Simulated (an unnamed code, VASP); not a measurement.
## BH3: VASP beside the unnamed code

Wanted: the spread between two codes on one cell, functional and k mesh. The cell is generated by rule, not measured, and may not be a known phase. The cell is taken from a series of runs on this material, whose earlier steps may have relaxed, scaled, displaced or heated it; both programs get it as it stands.

Calculated with the unnamed code; plane waves, with VASP 6.6.1 beside it; LDA.

The structure was built from a prototype and need not be the compound's stable phase.

**1. Starting point**

Symmetry: Pm-3m, No. 221, cubic system. Conventional cell: a = 2.783 Å, b = 2.783 Å, c = 2.783 Å, α = 90.00°, β = 90.00°, γ = 90.00°. B has 6 H at 1.39 Å nearest. H has 2 B at 1.39 Å nearest. Farther neighbours are not listed.

As a file:

```cif
data_structure
_symmetry_space_group_name_H-M 'P 1'
_symmetry_Int_Tables_number 1
_cell_length_a 2.7827
_cell_length_b 2.7827
_cell_length_c 2.7827
_cell_angle_alpha 90.000
_cell_angle_beta 90.000
_cell_angle_gamma 90.000
_cell_volume 21.55
loop_
_atom_site_label
_atom_site_type_symbol
_atom_site_fract_x
_atom_site_fract_y
_atom_site_fract_z
_atom_site_occupancy
B1 B 0.00000 0.00000 0.00000 1
H2 H 0.50000 0.00000 0.00000 1
H3 H 0.00000 0.50000 0.00000 1
H4 H 0.00000 0.00000 0.50000 1
```

**2. VASP: relaxation of cell and atoms, LDA**

The relaxed volume is the usual yardstick between codes: in a stiff, nearly cubic crystal its relative difference is about their pressure difference at one cell divided by the bulk modulus.

Lines of VASP's logs that name or quote its potential files are left out.

INCAR

```
SYSTEM = BH3
PREC = Accurate
ENCUT = 500
EDIFF = 1E-07
NELM = 120
ISMEAR = 0
SIGMA = 0.1
LREAL = .FALSE.
ALGO = Normal
GGA = CA
NBANDS = 9
LORBIT = 11
LWAVE = .FALSE.
LCHARG = .FALSE.
ISIF = 3
IBRION = 2
NSW = 80
EDIFFG = -0.005
LASPH = .TRUE.
GGA_COMPAT = .FALSE.
NELMIN = 4
```

POSCAR

```
BH3
1.0
    2.7826880000      0.0000000000      0.0000000000
    0.0000000000      2.7826880000      0.0000000000
    0.0000000000      0.0000000000      2.7826880000
B H
1 3
Direct
    0.0000000000      0.0000000000      0.0000000000
    0.5000000000      0.0000000000      0.0000000000
    0.0000000000      0.5000000000      0.0000000000
    0.0000000000      0.0000000000      0.5000000000
```

KPOINTS

```
Automatic mesh
0
Gamma
12 12 12
0 0 0
```

The projector-augmented-wave data sets are B and H (LDA family, release 64).

Run with:

```console
$ mpirun -np 1 vasp_std
```

Numbers of over 12 decimals in the logs are rounded to 6 here.

The program printed:

```text
[banner, memory and clock lines left out]
running    1 mpi-ranks, on    1 nodes
 distrk:  each k-point on    1 cores,    1 groups
 distr:  one band on    1 cores,    1 groups

 POSCAR found type information on POSCAR B H
 POSCAR found :  2 types and       4 ions
 LDA part: xc-table for (Slater(with rela. corr.)+CA(PZ))
 , standard interpolation
 POSCAR, INCAR and KPOINTS ok, starting setup
 FFT: planning ... GRIDC
 FFT: planning ... GRID_SOFT
 FFT: planning ... GRID
 WAVECAR not read
 entering main loop
       N       E                     dE             d eps       ncg     rms          rms(c)
DAV:   1    -0.694288782327E+01   -0.69429E+01   -0.29547E+03  1520   0.569E+02
DAV:   2    -0.165911171028E+02   -0.96482E+01   -0.91288E+01  2011   0.740E+01
DAV:   3    -0.167699888899E+02   -0.17887E+00   -0.17862E+00  1865   0.879E+00
DAV:   4    -0.167702419295E+02   -0.25304E-03   -0.25303E-03  2111   0.319E-01
DAV:   5    -0.167702420728E+02   -0.14326E-06   -0.14324E-06  1818   0.630E-03    0.386E+00
DAV:   6    -0.164522548324E+02    0.31799E+00   -0.14203E-01  1686   0.195E+00    0.230E+00
DAV:   7    -0.162977410768E+02    0.15451E+00   -0.23442E-01  1659   0.259E+00    0.218E-01
DAV:   8    -0.162982609291E+02   -0.51985E-03   -0.22659E-03  1752   0.363E-01    0.799E-02
DAV:   9    -0.162985118060E+02   -0.25088E-03   -0.23944E-04  1614   0.107E-01    0.262E-02
DAV:  10    -0.162984993266E+02    0.12479E-04   -0.50058E-05  1773   0.396E-02    0.246E-03
DAV:  11    -0.162984995606E+02   -0.23406E-06   -0.12063E-06  1688   0.877E-03    0.159E-03
DAV:  12    -0.162984995811E+02   -0.20522E-07   -0.51778E-08  1658   0.155E-03
   1 F= -.16298500E+02 E0= -.16297650E+02  d E =-.162985E+02
 curvature:   0.00 expect dE= 0.000E+00 dE for cont linesearch  0.000E+00
 trial: gam= 0.00000 g(F)=  0.000E+00 g(S)=  0.675E-04 ort = 0.000E+00 (trialstep = 0.100E+01)
 search vector abs. value=  0.675E-04
 bond charge predicted
       N       E                     dE             d eps       ncg     rms          rms(c)
DAV:   1    -0.162985531830E+02   -0.53622E-04   -0.26124E-04  1659   0.145E-01    0.103E-02
DAV:   2    -0.162985497548E+02    0.34282E-05   -0.43465E-06  1660   0.130E-02    0.539E-03
DAV:   3    -0.162985486532E+02    0.11016E-05   -0.29710E-06  1718   0.905E-03    0.124E-03
DAV:   4    -0.162985486180E+02    0.35210E-07   -0.56970E-08   856   0.188E-03
   2 F= -.16298549E+02 E0= -.16297700E+02  d E =-.490369E-04
 trial-energy change:   -0.000049  1 .order   -0.000049   -0.000068   -0.000031
 step:   1.8470(harm=  1.8470)  dis= 0.00000  next Energy=   -16.298562 (dE=-0.623E-04)
 reached required accuracy - stopping structural energy minimisation
```

OUTCAR, selected parts (step 2):

```text
ion  position               nearest neighbor table
   1  0.000  0.000  0.000-   2 1.39   3 1.39   4 1.39   4 1.39   3 1.39   2 1.39
   2  0.500  0.000  0.000-   1 1.39   1 1.39
   3  0.000  0.500  0.000-   1 1.39   1 1.39
   4  0.000  0.000  0.500-   1 1.39   1 1.39

  LATTYP: Found a simple cubic cell.
 ALAT       =     2.7826880000

 Subroutine GETGRP returns: Found 48 space group operations
 (whereof 48 operations were pure point group operations)

The static configuration has the point symmetry O_h .

 Found     84 irreducible k-points:

   k-points           NKPTS =     84   k-points in BZ     NKDIM =     84   number of bands    NBANDS=      9

   dimension x,y,z NGX =    20 NGY =   20 NGZ =   20
   dimension x,y,z NGXF=    40 NGYF=   40 NGZF=   40

   ENCUT  =  500.0 eV  36.75 Ry    6.06 a.u.   5.07  5.07  5.07*2*pi/ulx,y,z

   NELECT =       6.0000    total number of electrons

 k-points in reciprocal lattice and weights: Automatic mesh
   0.00000000  0.00000000  0.00000000       0.001
   0.08333333  0.00000000  0.00000000       0.003
   0.16666667  0.00000000  0.00000000       0.003
   0.25000000  0.00000000  0.00000000       0.003
   0.33333333  0.00000000  0.00000000       0.003
   0.41666667  0.00000000  0.00000000       0.003
   0.50000000  0.00000000  0.00000000       0.002
   0.08333333  0.08333333  0.00000000       0.007
   0.16666667  0.08333333  0.00000000       0.014
[...]
0.50000000  0.50000000  0.41666667       0.003
   0.50000000  0.50000000  0.50000000       0.001

 average (electrostatic) potential at core
       1 -36.6342       2 -35.2214       3 -35.2214       4 -35.2214

 E-fermi :   2.1474

 k-point     1 :       0.0000    0.0000    0.0000
  band No.  band energies     occupation
      1     -12.0402      2.00000
      2       3.3794      0.00000
      3       3.3794      0.00000
      4       4.2636      0.00000
      5       4.2636      0.00000
      6       4.2636      0.00000
    ...

 k-point     2 :       0.0833    0.0000    0.0000
  band No.  band energies     occupation
      1     -11.9340      2.00000
      2       1.4705      2.00000
      3       3.4315      0.00000
      4       4.3281      0.00000
      5       4.3281      0.00000
      6       6.2157      0.00000
      7      12.4749      0.00000
    ...

 k-point     3 :       0.1667    0.0000    0.0000
  band No.  band energies     occupation
      1     -11.6176      2.00000
      2      -0.6831      2.00000
      3       3.5801      0.00000
      4       4.5114      0.00000
      5       4.5114      0.00000
      6       8.4082      0.00000
      7      13.0077      0.00000
    ...

  Total       -0.0198089     -0.0198089     -0.0198089     -0.0000000      0.0000000     -0.0000000
  in kB       -1.4752174     -1.4752174     -1.4752174     -0.0000000      0.0000000     -0.0000000
  external PRESSURE =      -1.4752174 kB  Pullay stress =       0.0000000 kB

  energy-cutoff  :      500.00
  volume of cell :       21.51
      direct lattice vectors                 reciprocal lattice vectors
     2.781238316  0.000000000  0.000000000     0.359552072 -0.000000000  0.000000000
     0.000000000  2.781238316  0.000000000    -0.000000000  0.359552072 -0.000000000
    -0.000000000  0.000000000  2.781238316    -0.000000000 -0.000000000  0.359552072

 POSITION                                       TOTAL-FORCE (eV/Angst)
 -----------------------------------------------------------------------------------
      0.00000      0.00000      0.00000         0.000000      0.000000      0.000000
      1.39062      0.00000      0.00000         0.000000     -0.000000      0.000000
      0.00000      1.39062      0.00000        -0.000000     -0.000000      0.000000
     -0.00000      0.00000      1.39062        -0.000000      0.000000      0.000000
 -----------------------------------------------------------------------------------
    total drift:                               -0.000000      0.000000     -0.000000

  FREE ENERGIE OF THE ION-ELECTRON SYSTEM (eV)
  ---------------------------------------------------
  free  energy   TOTEN  =       -16.2985486180 eV

  energy  without entropy=      -16.2968512629  energy(sigma->0) =      -16.29769994

 reached required accuracy - stopping structural energy minimisation

 total charge
# of ion       s       p       d       tot
------------------------------------------
    1        0.687   1.150   0.000   1.837
    2        0.568   0.024   0.000   0.592
    3        0.568   0.024   0.000   0.592
    4        0.568   0.024   0.000   0.592
--------------------------------------------------
tot          2.391   1.221   0.000   3.613

[... 3 further parts left out ...]
```

CONTCAR:

```
BH3
   1.00000000000000
     2.7812383160159482    0.0000000000000000    0.0000000000000000
     0.0000000000000000    2.7812383160159482    0.0000000000000000
    -0.0000000000000000    0.0000000000000000    2.7812383160159482
  B               H
     1     3
Direct
     0.0000000000000000    0.0000000000000000    0.0000000000000000
     0.5000000000000000    0.0000000000000000    0.0000000000000000
     0.0000000000000000    0.5000000000000000    0.0000000000000000
     0.0000000000000000    0.0000000000000000    0.5000000000000000
```

**3. The unnamed code: relaxation of cell and atoms, LDA**

Unnamed-code runs on norm-conserving files, of PseudoDojo where its log says so.

The same cell, functional (in two slightly different forms), mesh and smearing now go to the unnamed code.

input.yaml

```yaml
crystal:
  lattice:
    - [2.7826875, 0.0, 0.0]
    - [0.0, 2.7826875, 0.0]
    - [0.0, 0.0, 2.7826875]
  atoms:
    - { symbol: B, position: [0.0, 0.0, 0.0] }
    - { symbol: H, position: [0.5, 0.0, 0.0] }
    - { symbol: H, position: [0.0, 0.5, 0.0] }
    - { symbol: H, position: [0.0, 0.0, 0.5] }
kpoints:
  mp_grid: { grid: [12, 12, 12] }
hamiltonian:
  xc: lda
  pseudopotentials: { kind: nc, accuracy: standard }
scf:
  occupations: { method: gaussian, width: 0.1 }
output:
  forces: true
  stress: true
  eigenvalues: true
basis:
  ecutwfc: 925.187
relax:
  adjacent_minimum: "off"
  f_tol: 0.003
  max_steps: 80
  cell: { stress_tol: 0.03 }
```

Run with:

```console
$ dft run input.yaml --threads 4 --pin off --max-ram 8192MiB --backend cpu --events-out ev --progress --plain --runs-dir out
```

The program printed:

```text
Warning: basis.ecutwfc = 925.187 eV is below the records' recommended 1034.032677 eV, and the density's cutoff is lower with it unless basis.ecutrho_ratio is high enough to keep the records' density cutoff: compare with a run at a higher cutoff
Engine: dft, aarch64-unknown-linux-gnu
Pseudopotentials: kind: nc
Pseudopotential: B, nc, valence charge 3, recommended cutoff 1034.032677 eV (normal), B.nc.paw (PseudoDojo's, or run here from an input of PseudoDojo's; its table is named by hamiltonian.pseudopotentials.accuracy)
Pseudopotential: H, nc, valence charge 1, recommended cutoff 1006.821291 eV (normal), H.nc.paw (PseudoDojo's, or run here from an input of PseudoDojo's; its table is named by hamiltonian.pseudopotentials.accuracy)
Functional definition: SPW92
  exchange = slater_x
  correlation = pw_c
Crystal: 4 atoms, lattice volume = 21.547 Å³
Basis set: ecut = 925.187 eV, 1357 PW (Γ)
Bands: 7, of which v1, the nominal top of the filled ones, is band 3 counted from 1 (2 counted from 0)
Symmetry: 48 space group operations
Space group: Pm-3m (ITA 221), of the structure as read, at distance tolerance 2.8e-5 Å
k-points: 84 of 1728
Non-local potential: B, projectors of the file, l = 0: 2, l = 1: 2
Non-local potential: H, projectors of the file, l = 0: 2, l = 1: 1
Initial density: superposition of atomic densities (chi_scale 0.1, normalization cell, long waves kept (reshape's long-wave potential 0.00 eV rms))
Initial wavefunctions: pseudopotential atomic-orbital guess
Functional: x = slater, c = lda
SCF iter   1: F=—  HF=-126.149381 eV  |F-HF|=—  |Δ(HF+E_count)|=         —  Δρ=7.75e-2  dr2=1.15e0  ethr=3.10e-3  ⟨swp⟩=5.8  Hψ=5035  notcnv=0
preconditioner: auto → none  [metal: Δε(μ)=0.076 eV  Ē_g=14.428 eV  σ=0.100 eV  W_gap=0.39  n_scr=0 (ndim 8)  ℏωp=19.6 eV  f_vac=0.000  D(μ)=0.32/eV (n_scr^D=0)]
SCF iter   2: F=—  HF=-125.762532 eV  |F-HF|=—  |Δ(HF+E_count)|=   3.87e-1  Δρ=3.44e-2  dr2=1.97e-1  ethr=3.10e-3  ⟨swp⟩=2.6  Hψ=1687  notcnv=0  defer=8
SCF iter   3: F=—  HF=-125.692650 eV  |F-HF|=—  |Δ(HF+E_count)|=   6.99e-2  Δρ=1.33e-3  dr2=4.59e-4  ethr=3.10e-3  ⟨swp⟩=2.6  Hψ=877  notcnv=0  defer=8
SCF iter   4: F=—  HF=-125.692529 eV  |F-HF|=—  |Δ(HF+E_count)|=   1.21e-4  Δρ=3.37e-4  dr2=9.13e-6  ethr=7.65e-6  ⟨swp⟩=2.3  Hψ=836  notcnv=0  defer=8
SCF iter   5: F=—  HF=-125.692537 eV  |F-HF|=—  |Δ(HF+E_count)|=   7.99e-6  Δρ=1.82e-5  dr2=2.44e-8  ethr=1.67e-9  ⟨swp⟩=6.5  Hψ=3988  notcnv=0
SCF iter   6: F=-125.692537 eV  HF=-125.692537 eV  |F-HF|=3.33e-10  |Δ(HF+E_count)|=   1.34e-9  Δρ=2.99e-6  dr2=3.69e-10  ethr=4.07e-10  ⟨swp⟩=2.7  Hψ=1848  notcnv=0
SCF 1 converged in 6 iterations: F = -125.692537 eV  dr2 = 3.69e-10
relax step   1: F+E_penalty+E_count = -125.69253735 eV  Δ(F+E_penalty+E_count) = +0.000e0 eV  max|allowed force component| = 4.535e-31 eV/Å  Δτ_max = 0.0000 Å  P = -0.118 GPa  Ω = 21.547 Å³  (6 SCF iters, dr2 threshold 1.00e-7 eV, accepted)
[...]
relax step   2: F+E_penalty+E_count = -125.69257184 eV  Δ(F+E_penalty+E_count) = -3.449e-5 eV  max|allowed force component| = 3.390e-32 eV/Å  Δτ_max = 0.0000 Å  P = -0.045 GPa  Ω = 21.533 Å³  energy of the carried Pulay correction = +2.725e-5 eV  (3 SCF iters, dr2 threshold 3.48e-8 eV, accepted)
[...]
relax step   3: F+E_penalty+E_count = -125.69258975 eV  Δ(F+E_penalty+E_count) = -1.791e-5 eV  max|allowed force component| = 1.161e-31 eV/Å  Δτ_max = 0.0000 Å  P = +0.000 GPa  Ω = 21.524 Å³  energy of the carried Pulay correction = +4.395e-5 eV  (3 SCF iters, dr2 threshold 5.03e-9 eV, accepted)
[...]
relax step   4: F+E_penalty+E_count = -125.69254252 eV  Δ(F+E_penalty+E_count) = +4.723e-5 eV  max|allowed force component| = 6.933e-32 eV/Å  Δτ_max = 0.0000 Å  P = -0.002 GPa  Ω = 21.524 Å³  stress off target by 1.97e-3 GPa  SCF on the basis re-selected at this cell (its energy is not comparable with the rows above)  (3 SCF iters)
basis re-selected at this cell: Δ(F+E_penalty+E_count) = +4.723e-5 eV, ΔP = -0.002 GPa vs the last step (what re-selecting the basis moved, of the pressure what is left beyond the Pulay correction that the steps carried, after the strain that the cell walked since its last selection, with what the two solves' SCF thresholds leave and, on support functions, any second-order correction that the steps lacked; it is no m [...]
SCF converged after 3 iterations
Free energy (F): -125.692543 eV
Harris-Foulkes:  -125.692543 eV  (|F-HF|=8.24e-13)
Internal energy: -125.690842 eV  (E = F + TS)
E sigma→0 (E₀):  -125.691692 eV
Entropy (-TS):   -0.001700 eV (-0.425 meV/atom)
Fermi energy:    3.436800 eV
--- Per-component energies (eV) ---
  E_band       = -20.359962
  E_kinetic    = 98.331799
  E_local      = -74.316563  (includes V_loc(G=0)·N_el)
  E_nonlocal   = -5.652783
  E_hartree    = 18.127957
  E_xc         = -60.540776
  E_vxc        = -74.978328  (∫ρ·V_xc dr)
  E_ewald      = -101.640475
  E_smearing   = -0.001700  (= −TS)
  E_closure    = 0.000000  (closes the sum)
  Σ components = -125.692543   (vs F -125.692543, Δ=0.00e0)
--- Forces (eV/Å), atoms counted from 1 ---
  atom   1  B     -0.00000000     0.00000000     0.00000000
  atom   2  H      0.00000000     0.00000000    -0.00000000
  atom   3  H     -0.00000000     0.00000000     0.00000000
  atom   4  H     -0.00000000     0.00000000     0.00000000
  max |Σ_I F_I| component: 1.17e-31 eV/Å
--- Stress (GPa, compression-positive) ---
       -0.001971      -0.000000      -0.000000
       -0.000000      -0.001971       0.000000
       -0.000000       0.000000      -0.001971
  P = ⅓ Tr σ = -0.0020 GPa (-0.020 kbar)
--- Band table (eV; the first three rows and the last of 84) ---
  k-point 0: bands = ["-10.7581", "4.6776", "4.6776", "5.5445", "5.5445", "5.5445", "13.5869"]
  k-point 1: bands = ["-10.6518", "2.7606", "4.7307", "5.6091", "5.6091", "7.5062", "13.7494"]
  k-point 2: bands = ["-10.3354", "0.6045", "4.8797", "5.7924", "5.7924", "9.7002", "14.2851"]
  k-point 83: bands = ["-2.7186", "-2.7186", "-2.7186", "0.9778", "10.2798", "10.2798", "10.2798"]
--- Relaxed structure (3 steps of the walk, 3 accepted, 1 SCFs on fresh bases) ---
  F+E_penalty+E_count = -125.69254252 eV   max|allowed force component| = 6.933e-32 eV/Å   (the final SCF, on the basis selected at the relaxed cell)
  cell:  # Å, volume = 21.5244 Å³
    - [2.781700, 0, 0.0]
    - [0, 2.781700, 0]
    - [0.0, 0, 2.781700]
  atoms:
    - { symbol: B, position: [0, 0, 0] }
    - { symbol: H, position: [0.5, 0, 0] }
    - { symbol: H, position: [0, 0.5, 0] }
    - { symbol: H, position: [0, 0, 0.5] }
```

Run time: 2.8 s. Hardware: 4 threads of Arm Neoverse V1, shared host; peak memory 0.32 GiB.

Reading the cycles: dr2 is the Hartree energy of the density residual (eV), the measure of convergence; HF is the Harris–Foulkes estimate of the energy, which meets the free energy F at convergence.

**4. Side by side**

Known differences besides the potentials themselves: the two LDA forms differ slightly; the cutoff is 925.187 eV in the unnamed code and 500 eV in VASP; VASP's log shows a relativistic correction to its local exchange, the unnamed code's none; the unnamed code adds a Pulay correction to the stress that steers its cell, VASP none; the unnamed code's log warns that its cutoff lies below the recommended one. Total energies have different zeros and are not compared.

Both answers:

| quantity | unnamed code | VASP | difference |
| --- | --- | --- | --- |
| volume (Å³) | 21.52 | 21.51 | +0.05 % |
| edge a after relaxation, in the typed setting (Å) | 2.782 | 2.781 | +0.02 % |

**5. What came out**

- difference in volume (relaxation of cell and atoms, LDA): 0.050 %

The difference in volume is 0.050 % (relaxation of cell and atoms, LDA), within the 1.2 % picked in this series as the mark of a large difference, as far as the stopping tolerances let one tell. Such differences can come from data sets, numerical settings and the points named under the comparisons, not from the functional's error against experiment.

[Lines on the potential files, build, host, timing and source positions are cut from VASP's logs without a mark.]

[Logs are printed without paths, hosts, clocks, repeated set-up lines and the standing remarks that a program may print on its own settings, such as how far it seeks lower states.]

[Hosts, paths, dates, database ids (printed as entryN), source tags and the programs' standing remarks are cut or masked in the printed files.]

[VASP runs that did not converge can be left out without a line of their own.]
